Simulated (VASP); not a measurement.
**Mesh, vacuum, cutoff and functional for Cr(110)**

Wanted: the error that each setting leaves in the work function or ionisation potential of Cr(110).

Main program and level: VASP 6.6.1; PBEsol, spin-polarised from a ferromagnetic start; plane waves and PAW (Cr), in the first sound run; inputs show where later runs differ.

### 1. The structure

The cell holds 7 atoms: 7 Cr. Its edges and angles: a = 2.494 Å, b = 2.494 Å, c = 30.219 Å, α = 90.0°, β = 90.0°, γ = 70.5°. Vacuum lies along c.

As a file:

```cif
data_structure
_symmetry_space_group_name_H-M 'P 1'
_symmetry_Int_Tables_number 1
_cell_length_a 2.4942
_cell_length_b 2.4942
_cell_length_c 30.2188
_cell_angle_alpha 90.000
_cell_angle_beta 90.000
_cell_angle_gamma 70.529
_cell_volume 177.23
loop_
_atom_site_label
_atom_site_type_symbol
_atom_site_fract_x
_atom_site_fract_y
_atom_site_fract_z
_atom_site_occupancy
Cr1 Cr 0.00000 0.00000 0.29783 1
Cr2 Cr 0.50000 0.50000 0.36522 1
Cr3 Cr 0.00000 0.00000 0.43261 1
Cr4 Cr 0.50000 0.50000 0.50000 1
Cr5 Cr 0.00000 0.00000 0.56739 1
Cr6 Cr 0.50000 0.50000 0.63478 1
Cr7 Cr 0.00000 0.00000 0.70217 1
```

### 2. The base run

The base run sets the number that all others are held against.

Contents of INCAR:

```
SYSTEM = Cr
PREC = Normal
ENCUT = 350
EDIFF = 1E-06
NELM = 120
ISMEAR = 1
SIGMA = 0.1
LREAL = .FALSE.
ALGO = Normal
GGA = PS
NBANDS = 44
ISPIN = 2
MAGMOM = 3 3 3 3 3 3 3
LASPH = .TRUE.
LMAXMIX = 4
LORBIT = 11
LWAVE = .FALSE.
LCHARG = .FALSE.
KPAR = 4
IDIPOL = 3
LDIPOL = .TRUE.
DIPOL = 0.5 0.5 0.5
LVHAR = .TRUE.
LVACPOTAV = .TRUE.
NEDOS = 1500
```

Contents of POSCAR:

```
Cr
1.0
    2.0364675298     -1.4400000000      0.0000000000
    2.0364675298      1.4400000000      0.0000000000
    0.0000000000      0.0000000000     30.2188051789
Cr
7
Direct
    0.0000000000      0.0000000000      0.2978277912
    0.5000000000      0.5000000000      0.3652185275
    0.0000000000      0.0000000000      0.4326092637
    0.5000000000      0.5000000000      0.5000000000
    0.0000000000      0.0000000000      0.5673907363
    0.5000000000      0.5000000000      0.6347814725
    0.0000000000      0.0000000000      0.7021722088
```

Contents of KPOINTS:

```
Automatic mesh
0
Gamma
11 11 1
0 0 0
```

Potentials, in the order of the species: Cr (PBE family, release 64).

Started as:

```
mpirun -np 4 vasp_std
```

The program printed:

```text
[banner, memory and clock lines left out]
running    4 mpi-ranks, on    1 nodes
 distrk:  each k-point on    1 cores,    4 groups
 distr:  one band on    1 cores,    1 groups

 POSCAR found type information on POSCAR Cr
 POSCAR found :  1 types and       7 ions
|                                                                             |
|               ----> ADVICE to this user running VASP <----                  |
|                                                                             |
|     You enforced a specific xc type in the INCAR file but a different       |
|     [... a line on the potential file left out ...]
|     I HOPE YOU KNOW WHAT YOU ARE DOING!                                     |
|                                                                             |

 LDA part: xc-table for (Slater+PW92), standard interpolation
 POSCAR, INCAR and KPOINTS ok, starting setup
 FFT: planning ... GRIDC
 FFT: planning ... GRID_SOFT
 FFT: planning ... GRID
 WAVECAR not read
 entering main loop
       N       E                     dE             d eps       ncg     rms          rms(c)
DAV:   1     0.298198166459E+03    0.29820E+03   -0.12571E+04  6360   0.737E+02
DAV:   2    -0.470004330203E+02   -0.34520E+03   -0.31189E+03  6340   0.215E+02
DAV:   3    -0.718592768925E+02   -0.24859E+02   -0.21610E+02  6804   0.830E+01
DAV:   4    -0.729228426886E+02   -0.10636E+01   -0.10016E+01  6904   0.197E+01
DAV:   5    -0.729472961132E+02   -0.24453E-01   -0.24416E-01  7268   0.269E+00    0.388E+01
DAV:   6    -0.181048122202E+03   -0.10810E+03   -0.18378E+02 11024   0.160E+02    0.101E+02
DAV:   7    -0.555633310544E+02    0.12548E+03   -0.14540E+02 10180   0.830E+01    0.278E+01
DAV:   8    -0.109013952170E+03   -0.53451E+02   -0.91039E+01 10784   0.124E+02    0.731E+01
DAV:   9    -0.648563931493E+02    0.44158E+02   -0.37383E+01  9420   0.687E+01    0.324E+01
DAV:  10    -0.575800476142E+02    0.72763E+01   -0.21011E+01 10920   0.472E+01    0.175E+01
DAV:  11    -0.572409647618E+02    0.33908E+00   -0.55255E+00  8900   0.202E+01    0.157E+01
DAV:  12    -0.565324294707E+02    0.70854E+00   -0.17344E+00  7432   0.130E+01    0.146E+01
DAV:  13    -0.563030042766E+02    0.22943E+00   -0.18090E-01  7048   0.447E+00    0.141E+01
DAV:  14    -0.569897106211E+02   -0.68671E+00   -0.42422E-01  8028   0.654E+00    0.152E+01
DAV:  15    -0.569969337238E+02   -0.72231E-02   -0.23207E-01  7980   0.455E+00    0.138E+01
DAV:  16    -0.592861379989E+02   -0.22892E+01   -0.40053E+00  8592   0.202E+01    0.839E+00
DAV:  17    -0.618128256217E+02   -0.25267E+01   -0.15178E+00  6972   0.105E+01    0.721E+00
DAV:  18    -0.630407487709E+02   -0.12279E+01   -0.18739E+00  8912   0.130E+01    0.105E+01
DAV:  19    -0.629360774144E+02    0.10467E+00   -0.54913E-01  9140   0.716E+00    0.109E+01
DAV:  20    -0.627901817418E+02    0.14590E+00   -0.13398E-01  7844   0.324E+00    0.943E+00
DAV:  21    -0.632352256079E+02   -0.44504E+00   -0.24642E-01  8912   0.378E+00    0.708E+00
DAV:  22    -0.640326877585E+02   -0.79746E+00   -0.42771E-01 10340   0.450E+00    0.468E+00
DAV:  23    -0.643631879583E+02   -0.33050E+00   -0.11755E-01  7056   0.216E+00    0.421E+00
DAV:  24    -0.652144948850E+02   -0.85131E+00   -0.31704E-01  8412   0.369E+00    0.248E+00
DAV:  25    -0.657207119540E+02   -0.50622E+00   -0.16707E-01  7324   0.167E+00    0.243E+00
DAV:  26    -0.656565154046E+02    0.64197E-01   -0.14692E-02  6748   0.107E+00    0.245E+00
DAV:  27    -0.656233816435E+02    0.33134E-01   -0.14049E-03  8704   0.263E-01    0.252E+00
DAV:  28    -0.656712908291E+02   -0.47909E-01   -0.24712E-03  9276   0.379E-01    0.245E+00
DAV:  29    -0.661813900937E+02   -0.51010E+00   -0.21846E+00  9808   0.988E+00    0.320E+00
DAV:  30    -0.668492449099E+02   -0.66785E+00   -0.36782E-01  8112   0.298E+00    0.311E+00
[...]
DAV:  41    -0.684385595861E+02   -0.15254E-01   -0.42615E-03 10532   0.561E-01    0.590E-01
DAV:  42    -0.684517984824E+02   -0.13239E-01   -0.13374E-03  8748   0.279E-01    0.431E-01
DAV:  43    -0.684683631040E+02   -0.16565E-01   -0.39318E-03  9028   0.548E-01    0.114E-01
DAV:  44    -0.684748559926E+02   -0.64929E-02   -0.52569E-04  6816   0.163E-01    0.100E-01
DAV:  45    -0.684761370427E+02   -0.12811E-02   -0.14778E-04  8392   0.117E-01    0.579E-02
DAV:  46    -0.684762695769E+02   -0.13253E-03   -0.37638E-05  8704   0.418E-02    0.427E-02
DAV:  47    -0.684763346479E+02   -0.65071E-04   -0.70789E-06  6384   0.170E-02    0.345E-02
DAV:  48    -0.684763518967E+02   -0.17249E-04   -0.45287E-06  6048   0.145E-02    0.295E-02
DAV:  49    -0.684763585333E+02   -0.66367E-05   -0.11782E-06  4860   0.594E-03    0.264E-02
DAV:  50    -0.684763646626E+02   -0.61293E-05   -0.13937E-06  4740   0.802E-03    0.208E-02
DAV:  51    -0.684763686822E+02   -0.40196E-05   -0.16063E-05  7520   0.283E-02    0.280E-03
DAV:  52    -0.684763692303E+02   -0.54809E-06   -0.13686E-06  4872   0.666E-03
|                                                                             |
|           W    W    AA    RRRRR   N    N  II  N    N   GGGG   !!!           |
|           W    W   A  A   R    R  NN   N  II  NN   N  G    G  !!!           |
|           W    W  A    A  R    R  N N  N  II  N N  N  G       !!!           |
|           W WW W  AAAAAA  RRRRR   N  N N  II  N  N N  G  GGG   !            |
|           WW  WW  A    A  R   R   N   NN  II  N   NN  G    G                |
|           W    W  A    A  R    R  N    N  II  N    N   GGGG   !!!           |
|                                                                             |
|     Did not find any points to average over, which means that no vacuum     |
|     field-free region was found. Please increase the size of  your cell     |
|     in the dimension of the dipole correction to obtain accurate            |
|     workfunction values.                                                    |
|                                                                             |

   1 F= -.68476369E+02 E0= -.68476278E+02  d E =-.272938E-03  mag=    -0.0000
```

Wall time 1.9 min (4 MPI ranks of AMD EPYC 9R45, shared host); peak memory 1.2 GiB; 7.5 min of CPU time.

Lines that name or quote the potential files are left out of all logs, and their timing lines are given in words.

From OUTCAR (step 2):

```text
ion  position               nearest neighbor table
   1  0.000  0.000  0.298-   2 2.49   2 2.49   2 2.88   2 2.88
   2  0.500  0.500  0.365-   3 2.49   3 2.49   1 2.49   1 2.49   3 2.88   3 2.88   1 2.88   1 2.88

  LATTYP: Found a base centered orthorhombic cell.
 ALAT       =     2.8800000000
 B/A-ratio  =     1.4142135624
 C/A-ratio  =    10.4926406871

 Subroutine GETGRP returns: Found  8 space group operations
 (whereof  8 operations were pure point group operations)

The static configuration has the point symmetry D_2h.

 Found     36 irreducible k-points:

   k-points           NKPTS =     36   k-points in BZ     NKDIM =     36   number of bands    NBANDS=     44

   dimension x,y,z NGX =    12 NGY =   12 NGZ =  140
   dimension x,y,z NGXF=    24 NGYF=   24 NGZF=  280

   ENCUT  =  350.0 eV  25.72 Ry    5.07 a.u.   3.80  3.80 46.10*2*pi/ulx,y,z

   NELECT =      42.0000    total number of electrons

 k-points in reciprocal lattice and weights: Automatic mesh
   0.00000000  0.00000000  0.00000000       0.008
   0.09090909 -0.00000000  0.00000000       0.033
   0.18181818  0.00000000  0.00000000       0.033
   0.27272727  0.00000000  0.00000000       0.033
   0.36363636 -0.00000000  0.00000000       0.033
   0.45454545  0.00000000  0.00000000       0.033
   0.09090909  0.09090909  0.00000000       0.017
   0.18181818  0.09090909  0.00000000       0.033
   0.27272727  0.09090909  0.00000000       0.033
[...]
0.45454545  0.45454545  0.00000000       0.017
  -0.45454545  0.45454545  0.00000000       0.017

 dipolmoment           0.000000      0.000000      0.000000 electrons x Angstroem

 average (electrostatic) potential at core
       1 -47.8225       2 -48.0230       3 -47.9781       4 -48.0031       5 -47.9781
       6 -48.0230       7 -47.8225

 E-fermi :   0.7775

 spin component 1
 k-point     1 :       0.0000    0.0000    0.0000
  band No.  band energies     occupation
    ...
     18      -0.1195      1.00000
     19      -0.0925      1.00000
     20       0.0307      1.00000
     21       0.3934      1.00000
     22       0.4065      1.00000
     23       0.9534     -0.01607
     24       1.1468     -0.00000
     25       1.5277     -0.00000
     26       1.5652     -0.00000
     27       1.6180     -0.00000
    ...

 k-point     2 :       0.0909   -0.0000    0.0000
  band No.  band energies     occupation
    ...
     19       0.0526      1.00000
     20       0.0553      1.00000
     21       0.2071      1.00000
     22       0.5313      1.00137
     23       0.7343      0.83012
     24       0.8924     -0.03449
     25       1.1794     -0.00000
     26       1.4354     -0.00000
     27       1.4798     -0.00000
     28       1.5778     -0.00000
    ...

 k-point     3 :       0.1818    0.0000    0.0000
  band No.  band energies     occupation
    ...
     19      -0.2542      1.00000
     20      -0.0005      1.00000
     21       0.0377      1.00000
     22       0.6085      1.01899
     23       0.6862      1.01364
     24       1.0370     -0.00075
     25       1.4000     -0.00000
     26       1.4295     -0.00000
     27       1.4885     -0.00000
     28       1.5672     -0.00000
    ...

 k-point     4 :       0.2727    0.0000    0.0000
  band No.  band energies     occupation
    ...
     17      -0.5438      1.00000
     18      -0.4795      1.00000
     19      -0.4443      1.00000
     20      -0.1239      1.00000
     21      -0.1152      1.00000
     22       1.3355     -0.00000
     23       1.3523     -0.00000
     24       1.4410     -0.00000
     25       1.5395     -0.00000
     26       1.5770     -0.00000
    ...

 k-point     5 :       0.3636   -0.0000    0.0000
  band No.  band energies     occupation
    ...
     17      -0.4807      1.00000
     18      -0.0426      1.00000
     19       0.0923      1.00000
     20       0.6386      1.03219
     21       0.7262      0.87719
     22       1.4664     -0.00000
     23       1.6438     -0.00000
     24       1.7420     -0.00000
     25       1.7446     -0.00000
     26       1.7959     -0.00000
    ...

 k-point     6 :       0.4545    0.0000    0.0000
  band No.  band energies     occupation
    ...
     14      -1.2521      1.00000
     15      -0.6344      1.00000
     16      -0.3970      1.00000
     17      -0.1042      1.00000
     18       0.4255      1.00000
     19       0.7802      0.47737
     20       1.4010     -0.00000
     21       1.6013     -0.00000
     22       1.7550     -0.00000
     23       1.7570     -0.00000
    ...

  Total      -13.3574882    -12.3658247    -10.6075967      0.0000000      0.0000000      0.0000000
  in kB     -120.7502715   -111.7857388    -95.8915447      0.0000000      0.0000000      0.0000000
  external PRESSURE =    -109.4758517 kB  Pullay stress =       0.0000000 kB

  energy-cutoff  :      350.00
  volume of cell :      177.23
      direct lattice vectors                 reciprocal lattice vectors
     2.036467530 -1.440000000  0.000000000     0.245523188 -0.347222222  0.000000000
     2.036467530  1.440000000  0.000000000     0.245523188  0.347222222  0.000000000
     0.000000000  0.000000000 30.218805179     0.000000000  0.000000000  0.033091977

 POSITION                                       TOTAL-FORCE (eV/Angst)
 -----------------------------------------------------------------------------------
      0.00000      0.00000      9.00000        -0.000000      0.000000      1.188925
      2.03647      0.00000     11.03647        -0.000000      0.000000     -0.497043
      0.00000      0.00000     13.07294         0.000000      0.000000      0.011546
      2.03647      0.00000     15.10940         0.000000      0.000000      0.000000
      0.00000      0.00000     17.14587         0.000000      0.000000     -0.011546
      2.03647      0.00000     19.18234        -0.000000      0.000000      0.497043
      0.00000      0.00000     21.21881         0.000000      0.000000     -1.188925
 -----------------------------------------------------------------------------------
    total drift:                                0.000000     -0.000000      0.000000

  FREE ENERGIE OF THE ION-ELECTRON SYSTEM (eV)
  ---------------------------------------------------
  free  energy   TOTEN  =       -68.4763692303 eV

  energy  without entropy=      -68.4760962927  energy(sigma->0) =      -68.47627825

 vacuum level on the upper side and lower side of the slab         5.790         5.790

 total charge
# of ion       s       p       d       tot
------------------------------------------
    1        0.517   0.505   4.326   5.348
    2        0.541   0.680   4.390   5.611
    3        0.541   0.688   4.387   5.616
    4        0.542   0.694   4.377   5.613
    5        0.541   0.688   4.387   5.616
    6        0.541   0.680   4.390   5.611
    7        0.517   0.505   4.326   5.348
--------------------------------------------------
tot          3.740   4.439  30.584  38.763

 magnetization (x)
# of ion       s       p       d       tot
------------------------------------------
    1        0.000   0.000   0.000   0.000
    2        0.000   0.000   0.000   0.000
    3       -0.000  -0.000   0.000  -0.000
    4       -0.000  -0.000  -0.000  -0.000
    5       -0.000  -0.000   0.000  -0.000
    6        0.000   0.000   0.000   0.000
    7        0.000   0.000   0.000   0.000
--------------------------------------------------
tot          0.000   0.000   0.000   0.000

[... 6 further parts left out ...]
```

The moments of the start collapse, so the state is non-magnetic; other starts or orders were not tried. The PAW data sets were made with PBE, which is usual practice but a small mismatch for other functionals. The data set Cr keeps the semicore shell frozen, which is cheaper and a little less accurate.

This step gave:

```
electronic cycles                               : 52
electrons                                       : 42
free energy (TOTEN)                             : -68.4764 eV
energy at zero smearing                         : -68.4763 eV
Fermi energy                                    : 0.7775 eV
labelled metallic, from the levels on this mesh : yes
dipole moment                                   : 0, 0, 0 e·Å
vacuum levels                                   : 5.79, 5.79 eV
work functions of the upper and lower face      : 5.013, 5.013 eV
highest filled level below the vacuum           : 5.013 eV
```

The spin moment in the PAW sphere vanishes on all atoms.

The planar average of the electrostatic potential oscillates, so the rows of the table below give means over windows of 2.05 Å about each position, cut where the curve ends. Its maxima inside the range that stand out by 2 % of the span (Å: eV): 10.0: -1.68, 12.1: -1.77, 14.1: -1.75, 16.1: -1.75, 18.1: -1.77, 20.2: -1.68. Its minima: 9.0: -11.8, 11.0: -12.3, 13.1: -12.2, 15.1: -12.2, 17.2: -12.2, 19.2: -12.3, 21.3: -11.8.

Zero at the Fermi level. Planar average of the electrostatic potential against height; means over each step:

height (Å), planar average of the electrostatic potential (eV) and a bar from the least value:
```
     1.02        5.0 ##############################
     3.07        5.0 ##############################
     5.12        5.0 ##############################
     7.17        3.5 ##########################
     9.22       -6.9 #
    11.28       -7.1 
    13.32       -7.0 
    15.37       -7.0 
    17.42       -7.1 
    19.47       -7.1 
    21.52       -6.1 ###
    23.57        4.6 #############################
    25.62        5.0 ##############################
    27.67        5.0 ##############################
    29.72        5.0 ##############################
```

Density of states in the PAW spheres, an atom over height of the layer and energy from the Fermi level.

Values in states/eV, 22 rows by 7 columns, each cell a mean:
```
1.76 1.33 1.23 1.14 1.23 1.33 1.76
1.31 0.77 0.83 0.87 0.83 0.77 1.31
1.37 0.47 0.46 0.34 0.46 0.47 1.37
1.91 0.92 0.90 0.92 0.90 0.92 1.91
2.04 1.50 1.85 1.94 1.85 1.50 2.04
1.60 1.61 1.76 1.78 1.76 1.61 1.60
1.69 2.11 1.84 1.89 1.84 2.11 1.69
0.92 1.62 1.81 1.73 1.81 1.62 0.92
0.78 0.92 0.74 0.78 0.74 0.92 0.78
0.94 1.38 1.06 1.15 1.06 1.38 0.94
0.60 1.31 1.24 1.24 1.24 1.31 0.60
0.41 0.91 0.93 0.85 0.93 0.91 0.41
0.21 0.40 0.49 0.54 0.49 0.40 0.21
0.13 0.20 0.22 0.21 0.22 0.20 0.13
0.10 0.16 0.16 0.13 0.16 0.16 0.10
0.08 0.15 0.14 0.17 0.14 0.15 0.08
0.05 0.10 0.08 0.10 0.08 0.10 0.05
0.04 0.10 0.08 0.06 0.08 0.10 0.04
0.03 0.09 0.09 0.08 0.09 0.09 0.03
0.01 0.03 0.03 0.03 0.03 0.03 0.01
0.01 0.02 0.04 0.05 0.04 0.02 0.01
0.00 0.00 0.00 0.00 0.00 0.00 0.00
```
Columns: height of the layer (Å) from 9 to 21.2; rows upwards: energy from the Fermi level (eV) from -7.9 to 0.5.

Force by atom:

```csv
atom,x (eV/Å),y (eV/Å),z (eV/Å),size
Cr1,0.00,0.00,1.19,1.19
Cr2,0.00,0.00,-0.50,0.50
Cr3,0.00,0.00,0.01,0.01
Cr4,0.00,0.00,0.00,0.00
Cr5,0.00,0.00,-0.01,0.01
Cr6,0.00,0.00,0.50,0.50
Cr7,0.00,0.00,-1.19,1.19
```

The highest filled level lies 5.01 eV below the vacuum at the upper face.

Only the dipole across the slab is computed (IDIPOL = 3); zeros along the plane are no results.

The map of layer states is cut here 0.5 eV above the Fermi level, so it leaves out the states above that.

[end of part 1 of 6]

[Lines on the potential files, build, host, timing and source positions are cut from VASP's logs without a mark.]

[Logs are printed without paths, hosts, clocks, repeated set-up lines and the standing remarks that a program may print on its own settings, such as how far it seeks lower states.]

[Hosts, paths, dates, database ids (printed as entryN), source tags and the programs' standing remarks are cut or masked in the printed files.]

[In band tables of VASP the shares of atoms and orbitals are scaled to a sum of 1 inside the atoms' spheres.]

[Runs that stopped without an error message from VASP are left out.]
